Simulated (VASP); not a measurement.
OSZICAR of a VASP run on SnS (relaxed from the rock salt structure, space group Fm-3m):

OSZICAR:
```
       N       E                     dE             d eps       ncg     rms          rms(c)
DAV:   1     0.135853613766E+03    0.13585E+03   -0.10098E+04   820   0.193E+03
DAV:   2     0.298144865399E+01   -0.13287E+03   -0.13032E+03   866   0.408E+02
DAV:   3    -0.925612430075E+01   -0.12238E+02   -0.12144E+02  1070   0.107E+02
DAV:   4    -0.954748014497E+01   -0.29136E+00   -0.29125E+00   896   0.182E+01
DAV:   5    -0.955707161995E+01   -0.95915E-02   -0.95914E-02  1214   0.322E+00    0.846E+00
DAV:   6    -0.936832344510E+01    0.18875E+00   -0.47677E-01  1182   0.582E+00    0.545E+00
DAV:   7    -0.936215897326E+01    0.61645E-02   -0.81841E-02   966   0.180E+00    0.176E+00
DAV:   8    -0.936090583963E+01    0.12531E-02   -0.91754E-03  1044   0.973E-01    0.237E-01
DAV:   9    -0.936092000282E+01   -0.14163E-04   -0.65874E-04   998   0.244E-01    0.122E-01
DAV:  10    -0.936092806081E+01   -0.80580E-05   -0.51346E-05   904   0.564E-02    0.179E-02
DAV:  11    -0.936093152998E+01   -0.34692E-05   -0.12340E-05  1020   0.371E-02    0.143E-02
DAV:  12    -0.936093153700E+01   -0.70199E-08   -0.55318E-07   502   0.864E-03
   1 F= -.67586362E+01 E0= -.67586362E+01  d E =-.675864E+01
```

Q: Which electronic solver shows in the log?

A: It is blocked Davidson (ALGO = Normal, or the opening steps of other solvers). The INCAR had ALGO = Normal.

Q: Can the final energy be trusted as converged?

A: Self-consistency was reached. It stopped with EDIFF = 1E-6, NELM = 100, NSW = 40 and EDIFFG = -0.02 after 1 ionic step (PBEsol GGA, plane waves, VASP's PBE PAW potentials (set 64)).

The structure was generated: SnS was put into the rock salt type (Fm-3m), which need not be its known phase. It was relaxed first under an external pressure of 10 GPa, and this run keeps that pressure (PSTRESS = 100, in kbar). So F in the last line is the enthalpy, with the pV term added, while the energy itself is that of the last DAV line.
